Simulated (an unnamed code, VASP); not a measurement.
# Ga4Sb3As (ordered alloy, x = 0.75, built in the cubic cell of 8 atoms (invented)) in two plane-wave programs, part 2 of 2

Wanted: the spread between two codes on one cell, functional and k mesh. The cell is generated by rule, not measured, and may not be a known phase. The cell is taken from a series of runs on this material, whose earlier steps may have relaxed, scaled, displaced or heated it; both programs get it as it stands.

VASP 6.6.1 and the unnamed code.

So far. Step 2 (VASP: single point, HSE06): The run ends at a pressure of -0.41 GPa, with forces up to 0.059 eV/Å.

**3. The unnamed code: single point, HSE06**

Level of this step: the unnamed code beside VASP: Kohn-Sham DFT, plane waves, HSE06 (unnamed code).

The unnamed code runs on its PAW soft_1 files.

The same cell, functional, mesh and smearing now go to the unnamed code, which takes its cutoff from its data sets.

Input file input.yaml:

```yaml
crystal:
  lattice:
    - [6.0188275748, 0.0, 0.0]
    - [0.0, 6.0188275748, 0.0]
    - [0.0, 0.0, 6.0188275748]
  atoms:
    - { symbol: Sb, position: [0.0, 0.0, 0.5] }
    - { symbol: Sb, position: [0.0, 0.5, 0.0] }
    - { symbol: Sb, position: [0.5, 0.0, 0.0] }
    - { symbol: As, position: [0.5, 0.5, 0.5] }
    - { symbol: Ga, position: [0.2589136397, 0.2589136397, 0.7410863603] }
    - { symbol: Ga, position: [0.2589136397, 0.7410863603, 0.2589136397] }
    - { symbol: Ga, position: [0.7410863603, 0.2589136397, 0.2589136397] }
    - { symbol: Ga, position: [0.7410863603, 0.7410863603, 0.7410863603] }
kpoints:
  mp_grid: { grid: [4, 4, 4] }
hamiltonian:
  xc: hse06
  pseudopotentials: { kind: paw, paw: { folder: soft_1 } }
scf:
  occupations: { method: gaussian, width: 0.01 }
  n_extra_bands: 8
output:
  eigenvalues: true
  eigenstates:
    kpoints:
      - [-0.5, -0.5, -0.5]
      - [0.0, 0.0, 0.0]
      - [0.0, 0.0, 0.0]
      - [-0.503241329, -0.47694774, -0.516850738]
      - [-0.496758671, -0.52305226, -0.483149262]
```

On the command line:

```console
dft run input.yaml --threads 4 --pin off --max-ram 9216MiB --backend cpu --events-out ev --progress --plain --runs-dir out
```

Numbers of over 12 decimals in the logs are rounded to 6 here.

What it wrote:

```text
scf.n_extra_bands = 8 over 56 filled bands (N_el = 112.0): the run solves 64 bands
Engine: dft, x86_64-unknown-linux-gnu
Pseudopotentials: kind: paw
Pseudopotential: Sb, paw, valence charge 15, recommended cutoff 420 eV (normal), soft_1/Sb.paw
Pseudopotential: As, paw, valence charge 15, recommended cutoff 420 eV (normal), soft_1/As.paw
Pseudopotential: Ga, paw, valence charge 13, recommended cutoff 420 eV (normal), soft_1/Ga.paw
Functional definition: HSE06
  parameter a = 0.25
  parameter omega = 0.11/bohr
  exchange = pbe_x - a*pbe_x_sr(omega) + a*exact_x_sr(omega)
  correlation = pbe_c
Crystal: 8 atoms, lattice volume = 218.040 Å³
Basis set: ecut = 420 eV, 4337 PW (Γ)
Bands: 64, of which v1, the nominal top of the filled ones, is band 56 counted from 1 (55 counted from 0)
Symmetry: 24 space group operations
Space group: P-43m (ITA 215), of the structure as read, at distance tolerance 6.0e-5 Å
k-points: 10 of 64 (time reversal used)
Non-local potential: Sb, projectors of the file, l = 0: 2, l = 1: 2, l = 2: 2, l = 3: 1
Non-local potential: As, projectors of the file, l = 0: 2, l = 1: 2, l = 2: 3, l = 3: 1
Non-local potential: Ga, projectors of the file, l = 0: 2, l = 1: 2, l = 2: 3, l = 3: 1
PAW form: soft (Blöchl's): semilocal exchange-correlation on the pseudo side does not see the compensation charge
PAW frozen core: Sb, regenerated for the run's functional, and the local potential with it (the file was generated under x = pbe(κ = 0.804, μ = 0.219515), c = pbe(β = 0.066725))
PAW frozen core: As, regenerated for the run's functional, and the local potential with it (the file was generated under x = pbe(κ = 0.804, μ = 0.219515), c = pbe(β = 0.066725))
PAW frozen core: Ga, regenerated for the run's functional, and the local potential with it (the file was generated under x = pbe(κ = 0.804, μ = 0.219515), c = pbe(β = 0.066725))
PAW one-centre angular grid: Sb, 590 points (default); XC on 64 Gauss nodes
PAW one-centre angular grid: As, 590 points (default); XC on 64 Gauss nodes
PAW one-centre angular grid: Ga, 590 points (default); XC on 64 Gauss nodes
Initial density: superposition of atomic densities (chi_scale 0.1, normalization cell, long waves kept (reshape's long-wave potential 0.01 eV rms))
Initial wavefunctions: pseudopotential atomic-orbital guess
Functional: x = pbe(κ = 0.804, μ = 0.219515), c = pbe(β = 0.066725), warm-up for x = pbe(κ = 0.804, μ = 0.219515) + 0.25 (exact − pbe) at short range (hse, ω = 0.207870 Å⁻¹), c = pbe(β = 0.066725); HSE06 as pw.x's `hse` composes it (authors' and Libxc's form: `xc: wpbeh`)
SCF iter   1: F=—  HF=-39443.432581 eV  |F-HF|=—  |Δ(HF+E_count)|=         —  Δρ=3.37e-2  dr2=1.60e0  ethr=1.00e-1  ⟨swp⟩=4.9  Hψ=1683  notcnv=0
preconditioner: auto → none  [insulator: Δε(μ)=0.083 eV  Ē_g=13.502 eV  σ=0.010 eV  W_gap=0.58  n_scr=56 (ndim 8)  ℏωp=21.3 eV  f_vac=0.006  D(μ)=4.73/eV (n_scr^D=26)]
SCF iter   2: F=—  HF=-39443.440199 eV  |F-HF|=—  |Δ(HF+E_count)|=   7.62e-3  Δρ=1.65e-2  dr2=3.76e-1  ethr=1.43e-3  ⟨swp⟩=6.4  Hψ=1870  notcnv=0  defer=2
SCF iter   3: F=—  HF=-39443.461380 eV  |F-HF|=—  |Δ(HF+E_count)|=   2.12e-2  Δρ=5.39e-3  dr2=1.55e-1  ethr=3.36e-4  ⟨swp⟩=5.6  Hψ=1669  notcnv=0  defer=5
iter 4 solved again at ethr=7.07e-6 eV; its pass at ethr=1.38e-4 eV (dr2=7.92e-3 eV) is discarded
SCF iter   4: F=—  HF=-39443.414894 eV  |F-HF|=—  |Δ(HF+E_count)|=   4.65e-2  Δρ=1.29e-3  dr2=8.70e-3  ethr=7.07e-6  ⟨swp⟩=5.8  Hψ=3374  notcnv=0  defer=8
SCF iter   5: F=—  HF=-39443.412234 eV  |F-HF|=—  |Δ(HF+E_count)|=   2.66e-3  Δρ=7.12e-4  dr2=6.81e-4  ethr=7.07e-6  ⟨swp⟩=5.5  Hψ=1580  notcnv=0  defer=9
SCF iter   6: F=—  HF=-39443.412402 eV  |F-HF|=—  |Δ(HF+E_count)|=   1.67e-4  Δρ=2.86e-4  dr2=2.45e-4  ethr=6.08e-7  ⟨swp⟩=4.8  Hψ=2058  notcnv=0  defer=7
SCF iter   7: F=—  HF=-39443.412288 eV  |F-HF|=—  |Δ(HF+E_count)|=   1.14e-4  Δρ=1.13e-4  dr2=2.94e-5  ethr=2.19e-7  ⟨swp⟩=4.3  Hψ=1723  notcnv=0  defer=4
SCF iter   8: F=—  HF=-39443.412274 eV  |F-HF|=—  |Δ(HF+E_count)|=   1.32e-5  Δρ=2.62e-5  dr2=1.30e-6  ethr=2.63e-8  ⟨swp⟩=3.5  Hψ=1699  notcnv=0  defer=1
SCF iter   9: F=—  HF=-39443.412274 eV  |F-HF|=—  |Δ(HF+E_count)|=   1.34e-7  Δρ=1.06e-5  dr2=2.90e-7  ethr=1.16e-9  ⟨swp⟩=4.2  Hψ=2091  notcnv=0  defer=1
[...]
SCF 1 converged in 12 iterations: F = -39443.412274 eV  dr2 = 2.15e-10
  greatest PAW one-centre occupation: 0.999 electrons in one spin orbital (limit 2), on the As atom at site 3 (counted from 0), in its partial waves of l = 2
Initial density: handed on by an earlier stage of this run
Initial wavefunctions: those handed on with the density
Functional: x = pbe(κ = 0.804, μ = 0.219515) + 0.25 (exact − pbe) at short range (hse, ω = 0.207870 Å⁻¹), c = pbe(β = 0.066725); HSE06 as pw.x's `hse` composes it (authors' and Libxc's form: `xc: wpbeh`)
Exchange kernel: α = 0.2500, screened, ω = 0.2079 Å⁻¹, Wigner–Seitz truncation, v(0) = 1046.7831 eV·Å³, q-mesh 4×4×4, nearest image of the exchange supercell L = 24.08 Å, pair-density grid 27×27×27, without the augmentation charges, whose exchange is taken in its separable form by FFT convolution over the k-point mesh (sized by the pseudopotential files, 45×45×45 at the most), smooth part of the exact exchange by density-matrix convolution
Frozen-core exchange: fock
[...]
SCF iter   1: F=—  HF=-39459.705798 eV  |F-HF|=—  |Δ(HF+E_count)|=         —  Δρ=1.31e-2  dr2=1.36e-1  ethr=5.94e-5  ⟨swp⟩=5.0  Hψ=3719  notcnv=0
eigensolver tolerance schedule calibrated: the retry pair's looser diagonalisation under-reported the residual by θ = 0.49 (0.15/decade); ethr = c·dr2/N_el runs at the constant in force after the calibration composes with the one it found (an armed cap, an earlier calibration), c = 4.3e-2
preconditioner: auto → none  [insulator: Δε(μ)=0.354 eV  Ē_g=15.782 eV  σ=0.010 eV  W_gap=1.00  n_scr=56 (ndim 8)  ℏωp=21.3 eV  f_vac=0.083  D(μ)=0.00/eV (n_scr^D=0)]
SCF iter   2: F=—  HF=-39459.683094 eV  |F-HF|=—  |Δ(HF+E_count)|=   2.27e-2  Δρ=4.76e-3  dr2=1.89e-2  ethr=5.03e-5  ⟨swp⟩=4.7  Hψ=2105  notcnv=0
SCF iter   3: F=—  HF=-39459.686039 eV  |F-HF|=—  |Δ(HF+E_count)|=   2.94e-3  Δρ=1.62e-3  dr2=2.09e-3  ethr=7.13e-6  ⟨swp⟩=4.6  Hψ=1641  notcnv=0
SCF iter   4: F=—  HF=-39459.686206 eV  |F-HF|=—  |Δ(HF+E_count)|=   1.66e-4  Δρ=3.41e-4  dr2=1.38e-4  ethr=7.73e-7  ⟨swp⟩=4.5  Hψ=1947  notcnv=0
SCF iter   5: F=-39459.686108 eV  HF=-39459.686109 eV  |F-HF|=1.12e-6  |Δ(HF+E_count)|=   9.60e-5  Δρ=2.99e-5  dr2=1.74e-6  ethr=4.99e-8  ⟨swp⟩=4.2  Hψ=2047  notcnv=0
SCF 2 stopped early in 5 iterations: F = -39459.686108 eV  dr2 = 1.74e-6
hybrid outer 1: dexx = +5.122e-2 eV, tail = 2.75e-4 eV
Exchange kernel: α = 0.2500, screened, ω = 0.2079 Å⁻¹, Wigner–Seitz truncation, v(0) = 1046.7831 eV·Å³, q-mesh 4×4×4, nearest image of the exchange supercell L = 24.08 Å, pair-density grid 27×27×27, without the augmentation charges, whose exchange is taken in its separable form by FFT convolution over the k-point mesh (sized by the pseudopotential files, 45×45×45 at the most), smooth part of the exact exchange by density-matrix convolution
Frozen-core exchange: fock
SCF iter   1: F=—  HF=-39459.685966 eV  |F-HF|=—  |Δ(HF+E_count)|=         —  Δρ=5.18e-5  dr2=8.06e-6  ethr=1.23e-6  ⟨swp⟩=4.6  Hψ=1437  notcnv=0
preconditioner: auto → none  [insulator: Δε(μ)=0.449 eV  Ē_g=15.617 eV  σ=0.010 eV  W_gap=1.00  n_scr=56 (ndim 8)  ℏωp=21.3 eV  f_vac=0.084  D(μ)=0.00/eV (n_scr^D=0)]
SCF iter   2: F=—  HF=-39459.685975 eV  |F-HF|=—  |Δ(HF+E_count)|=   9.20e-6  Δρ=3.65e-5  dr2=2.98e-6  ethr=6.41e-9  ⟨swp⟩=5.0  Hψ=2178  notcnv=0
iter 3 solved again at ethr=1.74e-10 eV; its pass at ethr=2.58e-9 eV (dr2=1.95e-7 eV) is discarded
SCF iter   3: F=—  HF=-39459.685974 eV  |F-HF|=—  |Δ(HF+E_count)|=   4.88e-7  Δρ=9.73e-6  dr2=2.18e-7  ethr=1.74e-10  ⟨swp⟩=4.7  Hψ=2931  notcnv=0  defer=15
SCF iter   4: F=-39459.685974 eV  HF=-39459.685974 eV  |F-HF|=2.58e-8  |Δ(HF+E_count)|=   7.02e-8  Δρ=3.89e-6  dr2=3.57e-8  ethr=1.74e-10  ⟨swp⟩=4.7  Hψ=1483  notcnv=0
SCF 3 converged in 4 iterations: F = -39459.685974 eV  dr2 = 3.57e-8
hybrid outer 2: dexx = +6.490e-6 eV, tail = 2.55e-7 eV, Δε = 3.33e-3 eV (about 1.35e-4 eV left of the loop's levels)
NSCF: frozen V_eff on 5 k-points
hybrid SCF converged: 2 outer / 9 inner (+12 warm-up), last move |dexx| = 6.49e-6 eV, tail = 2.55e-7 eV
Stability not checked: this state was not tested for a lower state beside it, because the functional holds exact exchange (a hybrid, or Hartree-Fock), whose exchange loop this test does not read (fock_operator; see scf.lower_state_search)
Free energy (F): -39459.685973 eV
Frozen-core exchange: fock
Harris-Foulkes:  -39459.685973 eV  (|F-HF|=2.58e-8)
Internal energy: -39459.685973 eV  (E = F + TS)
E sigma→0 (E₀):  -39459.685973 eV
Fermi energy:    7.684239 eV
--- Per-component energies (eV) ---
  E_band       = -1364.019676
  E_kinetic    = 1027.882644
  E_local      = -13895.044994  (includes V_loc(G=0)·N_el)
  E_nonlocal   = 403.973644
  E_hartree    = 7391.339811
  E_xc         = -497.603822
  E_vxc        = -454.080636  (∫ρ·V_xc dr)
  E_exx        = -375.251901  (= α·E_x^exact, valence–valence)
  E_paw        = -23385.425007  (= ΣΔE_a)
  E_vpaw       = -2478.921655  (= ΣTr[D̂ρ^β])
  E_aug_tail   = -0.000457  (compensation charges beyond the density's cutoff)
  E_ewald      = -10129.320608
  E_core_change = -0.235281  (= ΣΔE_core)
  E_smearing   = -0.000000  (= −TS)
  E_closure    = -0.000000  (closes the sum)
  Σ components = -39459.685973   (vs F -39459.685973, Δ=0.00e0)
--- Band table (eV; the first three rows and the last of 10) ---
  k-point 0: bands = [... 52 lower, 4.7316, 7.4593, 7.4593, 7.4593, 8.0968, 9.0361, 9.0361, 9.0361, ... 4 higher]
  k-point 1: bands = [... 52 lower, 4.8815, 5.4821, 6.7643, 6.7643, 8.9496, 9.7474, 9.8482, 10.1347, ... 4 higher]
  k-point 2: bands = [... 52 lower, 5.4272, 5.4272, 5.8830, 5.8830, 9.3085, 9.4819, 10.7826, 11.0088, ... 4 higher]
  k-point 9: bands = [... 52 lower, 6.3607, 6.3607, 6.5538, 6.5538, 7.9089, 8.7877, 8.7877, 8.7877, ... 4 higher]
```

The job ended after 9.5 min (4 threads of Intel Xeon at 2.50GHz (Skylake/Cascade Lake), shared host; peak memory 5.4 GiB).

Reading the cycles: dr2 is the Hartree energy of the density residual (eV), the measure of convergence; HF is the Harris–Foulkes estimate of the energy, which meets the free energy F at convergence.

**4. Comparison**

Known differences besides the potentials themselves: exact exchange at q = 0 is treated differently, which shows on coarse meshes; VASP keeps PBE cores, the unnamed code makes them for the functional; the data sets hold 112 valence electrons in the unnamed code (on its PAW soft_1 files) and 72 in VASP; the cutoff is 420 eV in the unnamed code and 400 eV in VASP; VASP takes a coarser grid for exact exchange (PRECFOCK = Fast). Total energies have different zeros and are not compared.

The two programs side by side:

```csv
quantity,unnamed code,VASP,difference
gap on the k mesh (eV),0.450,0.479,-0.030
```

A gap on the mesh is an upper bound, since the band edges may lie between its points.

**5. What came out**

* difference in gap on the k mesh (single point, HSE06): -0.030 eV

**Reading.** The difference in gap on the k mesh is -0.030 eV (single point, HSE06), within the 0.08 eV picked in this series as the mark of a large difference. The data sets hold unlike numbers of valence electrons (112 in the unnamed code and 72 in VASP), so part of the differences may come from the potentials. Such differences can come from data sets, numerical settings and the points named under the comparisons, not from the functional's error against experiment.

[Lines on the potential files, build, host, timing and source positions are cut from VASP's logs without a mark.]

[Logs are printed without paths, hosts, clocks, repeated set-up lines and the standing remarks that a program may print on its own settings, such as how far it seeks lower states.]

[Hosts, paths, dates, database ids (printed as entryN), source tags and the programs' standing remarks are cut or masked in the printed files.]

[VASP runs that did not converge can be left out without a line of their own.]
